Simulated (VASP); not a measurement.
# KCuCl2 (alpha-NaFeO2 type (invented)) (R-3m) in VASP: single point with PBE

Aim: the single point of KCuCl2 (alpha-NaFeO2 type (invented)) with PBE.

Program: VASP 6.6.1. These are calculated values, not measurements. Logs are shortened: lines on timing, memory, paths and dates and some standing lists are left out, and cuts for length are marked.

## Step 1: The cell of the first run

Symmetry: R-3m, No. 166, trigonal system. Conventional cell: a = 4.013 Å, b = 4.013 Å, c = 19.921 Å, α = 90.00°, β = 90.00°, γ = 120.00°. Within 4.1 Å of K (site symmetry -3m) lie 6 Cl at 3.08 Å and 6 K at 4.01 Å and 6 Cu at 4.05 Å. Within 3.5 Å of Cu (site symmetry -3m) lie 6 Cl at 2.65 Å. Cl (site symmetry 3m) has 3 Cu at 2.65 Å and 3 K at 3.08 Å and 3 Cl at 3.47 Å within 3.5 Å.

## Step 2: Single point, PBE

INCAR

```
PREC = Accurate ; ENCUT = 520
EDIFF = 1E-6 ; ISMEAR = 0
SIGMA = 0.01 ; LREAL = False
LASPH = True ; NELM = 60
ALGO = Normal ; ISIF = 2
LWAVE = False ; LCHARG = False
GGA = PE ; NBANDS = 25
```

KPOINTS

```
regular mesh
0
Gamma
  9 9 9
```

POSCAR

```
KCuCl2
1.0
    2.0066468697      1.1585379442      6.6404433673
   -2.0066468697      1.1585379442      6.6404433673
    0.0000000000     -2.3170763870      6.6404432803
K Cu Cl
1 1 2
Direct
    1.0000000000      0.0000000000      0.0000000000
    0.5000000000      0.5000000000      0.5000000000
    0.2314419111      0.2314419111      0.2314419111
    0.7685580889      0.7685580889      0.7685580889
```

Potentials or basis: VASP PAW PBE potentials, release 64 (K_sv, Cu, Cl).

On the command line:

```sh
$ cat potpaw_PBE.64/K_sv/POTCAR potpaw_PBE.64/Cu/POTCAR potpaw_PBE.64/Cl/POTCAR > POTCAR
$ mpirun -np 1 vasp_std > vasp.out
```

OUTCAR:

```text
PREC = Accurate
   ENCUT = 520
   EDIFF = 1E-6
   ISMEAR = 0
   LREAL = False
   LASPH = True
   NELM = 60
   ISIF = 2
   GGA = PE

 ion  position               nearest neighbor table
   1  0.000  0.000  0.000-   4 3.08   4 3.08   3 3.08   3 3.08   4 3.08   3 3.08
   2  0.500  0.500  0.500-   3 2.65   3 2.65   4 2.65   4 2.65   3 2.65   4 2.65
   3  0.231  0.231  0.231-   2 2.65   2 2.65   2 2.65   1 3.08   1 3.08   1 3.08
   4  0.769  0.769  0.769-   2 2.65   2 2.65   2 2.65   1 3.08   1 3.08   1 3.08

  LATTYP: Found a trigonal (rhomboedric) cell.
 ALAT       =     7.0330882223
 COS(alpha) =     0.8371904900

  Lattice vectors:

 A1 = (   2.0066468697,   1.1585379442,   6.6404433673)
 A2 = (  -2.0066468697,   1.1585379442,   6.6404433673)
 A3 = (   0.0000000000,  -2.3170763870,   6.6404432803)

Analysis of symmetry for initial positions (statically):
=====================================================================
 Subroutine PRICEL returns:
 Original cell was already a primitive cell.

 Routine SETGRP: Setting up the symmetry group for a
 trigonal (rhombohedral) supercell.

 Subroutine GETGRP returns: Found 12 space group operations
 (whereof 12 operations were pure point group operations)
 out of a pool of 12 trial point group operations.

The static configuration has the point symmetry D_3d.

Analysis of symmetry for dynamics (positions and initial velocities):
=====================================================================
 Subroutine PRICEL returns:
 Original cell was already a primitive cell.

 Routine SETGRP: Setting up the symmetry group for a
 trigonal (rhombohedral) supercell.

 Subroutine GETGRP returns: Found 12 space group operations
 (whereof 12 operations were pure point group operations)
 out of a pool of 12 trial point group operations.

The dynamic configuration has the point symmetry D_3d.

 Subroutine INISYM returns: Found 12 space group operations
 (whereof 12 operations are pure point group operations),
 and found     1 'primitive' translations

----------------------------------------------------------------------------------------

                                     Primitive cell

  volume of cell :      92.6253

  direct lattice vectors                    reciprocal lattice vectors
     2.006646870  1.158537944  6.640443367     0.249171893  0.143859458  0.050197455
    -2.006646870  1.158537944  6.640443367    -0.249171893  0.143859458  0.050197455
     0.000000000 -2.317076387  6.640443280     0.000000000 -0.287718921  0.050197444
[... 89 lines left out ...]
   LREAL  =      F    real-space projection
   EDIFFG = 0.1E-04   stopping-criterion for IOM
   NSW    =      0    number of steps for IOM
   IBRION =     -1    ionic relax: 0-MD 1-quasi-New 2-CG
   NFREE  =      0    steps in history (QN), initial steepest desc. (CG)
   ISIF   =      2    stress and relaxation
   ISYM   =      2    0-nonsym 1-usesym 2-fastsym
   POTIM  = 0.5000    time-step for ionic-motion
   TEBEG  =    0.0;   TEEND  =   0.0 temperature during run
   PSTRESS=    0.0 pullay stress
   NELECT =      34.0000    total number of electrons
   NUPDOWN=      -1.0000    fix difference up-down
   EMIN   =  10.00;   EMAX   =-10.00  energy-range for DOS
   EFERMI =   0.00;   METHOD = LEGACY
   ISMEAR =     0;   SIGMA  =   0.01  broadening in eV -4-tet -1-fermi 0-gaus
   EFERMI_NEDOS =   21; number of points for ismear=-14 and -15
   IALGO  =     38    algorithm
   IMIX   =      4    mixing-type and parameters
     AMIX     =   0.40;   BMIX     =  1.00
     AMIX_MAG =   1.60;   BMIX_MAG =  1.00
  volume/ion in A,a.u.               =      23.16       156.27
  Fermi-wavevector in a.u.,A,eV,Ry     =   1.172172  2.215084 18.694224  1.373987
  Thomas-Fermi vector in A             =   2.308604
   LORBIT       =      0    0 simple, 1 ext, 2 COOP (PROOUT), +10 PAW based schemes
   GGA     = PE    functional components
   LHFCALC =     F    Hartree Fock is set to
   AEXX    =    0.0000 exact exchange contribution
   IVDW    =     0    specifies the selected vdW correction
   LEPSILON=     F    determine dielectric tensor
   LRPA    =     F    only Hartree local field effects (RPA)
 non-spin polarized calculation
 Gauss-broadening in eV      SIGMA  =   0.01
  energy-cutoff  :      520.00
  volume of cell :       92.63
 maximum number of plane-waves:      2521
 NGX is ok and might be reduce to    54
   NGX = 27   NGY = 27   NGZ = 27

 number of electron      34.0000003 magnetization

 Free energy of the ion-electron system (eV)
  ---------------------------------------------------
  ext. energy  EPLUGINS =         0.00000000
  ---------------------------------------------------
  free energy    TOTEN  =       -12.51181094 eV

  energy without entropy =      -12.51181094  energy(sigma->0) =      -12.51181094

 E-fermi :   2.7711     XC(G=0):  -8.8406

 val. band max:        2.6845826750   @ k =   0.4444   0.4444   0.4444
 cond. band min:       4.0073546866   @ k =   0.0000   0.0000   0.0000
 fundamental gap:      1.3227720116
 Fermi energy:         2.7711026428

 k-point     1 :       0.0000    0.0000    0.0000
  band No.  band energies     occupation
      1     -27.5906      2.00000
      2     -13.0909      2.00000
      3     -12.7786      2.00000
      4     -11.0276      2.00000
      5     -11.0276      2.00000
      6     -10.7889      2.00000
[... 661 lines left out ...]
     24      10.7205      0.00000
     25      10.7868      0.00000

 [... further k-points ...]

------------------------ aborting loop because EDIFF is reached ----------------------------------------

  FORCE on cell =-STRESS in cart. coord.  units (eV):
  Direction    XX          YY          ZZ          XY          YZ          ZX
  --------------------------------------------------------------------------------------
  -------------------------------------------------------------------------------------
  Total        0.0143868      0.0143868      0.0276352      0.0000000     -0.0000000     -0.0000000
  in kB        0.2488537      0.2488537      0.4780166      0.0000000     -0.0000000     -0.0000000
  external PRESSURE =       0.3252414 kB  Pullay stress =       0.0000000 kB

 VOLUME and BASIS-vectors are now :
 -----------------------------------------------------------------------------
  energy-cutoff  :      520.00
  volume of cell :       92.63
      direct lattice vectors                 reciprocal lattice vectors
     2.006646870  1.158537944  6.640443367     0.249171893  0.143859458  0.050197455
    -2.006646870  1.158537944  6.640443367    -0.249171893  0.143859458  0.050197455
     0.000000000 -2.317076387  6.640443280     0.000000000 -0.287718921  0.050197444

 POSITION                                       TOTAL-FORCE (eV/Angst)
 -----------------------------------------------------------------------------------
      0.00000      0.00000      0.00000         0.000000      0.000000     -0.000000
      0.00000     -0.00000      9.96067         0.000000      0.000000      0.000000
      0.00000     -0.00000      4.61063         0.000000      0.000000     -0.008876
      0.00000     -0.00000     15.31070         0.000000     -0.000000      0.008876
 -----------------------------------------------------------------------------------
    total drift:                               -0.000000     -0.000000      0.000000

  FREE ENERGIE OF THE ION-ELECTRON SYSTEM (eV)
  ---------------------------------------------------
  free  energy   TOTEN  =       -12.5118109414 eV

  energy  without entropy=      -12.5118109414  energy(sigma->0) =      -12.51181094
```

OSZICAR:

```text
N       E                     dE             d eps       ncg     rms          rms(c)
DAV:   1     0.293702826032E+03    0.29370E+03   -0.15210E+04  4258   0.144E+03
DAV:   2     0.205191734191E+02   -0.27318E+03   -0.25395E+03  4434   0.339E+02
DAV:   3    -0.115258582682E+02   -0.32045E+02   -0.31448E+02  5895   0.118E+02
DAV:   4    -0.129639640696E+02   -0.14381E+01   -0.14323E+01  6668   0.242E+01
DAV:   5    -0.130193685427E+02   -0.55404E-01   -0.55365E-01  6308   0.405E+00    0.635E+00
DAV:   6    -0.125887088798E+02    0.43066E+00   -0.27206E+00  5996   0.227E+01    0.429E+00
DAV:   7    -0.125071002271E+02    0.81609E-01   -0.10294E+00  6036   0.156E+01    0.272E+00
DAV:   8    -0.125073685768E+02   -0.26835E-03   -0.63745E-02  7419   0.300E+00    0.975E-01
DAV:   9    -0.125109122620E+02   -0.35437E-02   -0.13634E-02  6675   0.103E+00    0.192E-01
DAV:  10    -0.125112603279E+02   -0.34807E-03   -0.14217E-03  7049   0.491E-01    0.101E-01
DAV:  11    -0.125117095618E+02   -0.44923E-03   -0.42045E-04  5351   0.148E-01    0.246E-02
DAV:  12    -0.125118054362E+02   -0.95874E-04   -0.12479E-04  5762   0.917E-02    0.209E-02
DAV:  13    -0.125118101155E+02   -0.46792E-05   -0.13432E-05  6462   0.323E-02    0.790E-03
DAV:  14    -0.125118109414E+02   -0.82590E-06   -0.33071E-06  5084   0.257E-02
   1 F= -.12511811E+02 E0= -.12511811E+02  d E =-.956653E-37
```

Run time: 11 min. Hardware: 1 thread of AMD EPYC 7R43 (Zen 3), shared host; peak memory 0.48 GiB.

Results:

| Quantity | Value |
| --- | --- |
| Free energy | -12.5118 eV |
| Pressure | 0.0 GPa |
| Largest force | 0.009 eV/Å |
| Band gap on the k mesh | 1.32 eV (least direct gap 1.37 eV) |

Forces in eV/Å, atoms in the order of the input:
```
K    0.000  0.000  0.000
Cu   0.000  0.000  0.000
Cl   0.000  0.000 -0.009
Cl   0.000  0.000  0.009
```

Levels at points of the mesh, in eV from the valence-band top:
```tsv
k point	band 14	band 15	band 16	band 17	band 18	band 19	band 20	band 21
(0.00, 0.00, 0.00)	-0.76	-0.67	-0.05	-0.05	1.32	3.92	4.61	6.26
```

Caveat: an odd mesh through Γ misses points on the zone boundary, where band edges can lie.
